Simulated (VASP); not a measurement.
Data:

```
CELL_PARAMETERS angstrom
      0.00000     2.17535     2.17535
      2.16453     0.01082     2.16453
      2.16453     2.16453     0.01082
ATOMIC_POSITIONS crystal
  Be 0.25000 0.25000 0.25000
  Be 0.75000 0.75000 0.75000
  C  0.00000 0.00000 0.00000
```

Calculation: PBE GGA, VASP's PBE PAW potentials (set 64) (plane waves; VASP). Run with 600 eV cut-off, 8×8×8 Γ-centred mesh, Gaussian smearing of 0.050 eV, potentials Be C.

Q: Predict the energy per atom (σ→0).

A: 
```yaml
energy per atom (σ→0): -5.818 eV/atom
```

The absolute energy has meaning only against runs of the same code, potentials and settings.

The compound is Be2C in the antifluorite structure. This cell was strained or had an atom moved on purpose.
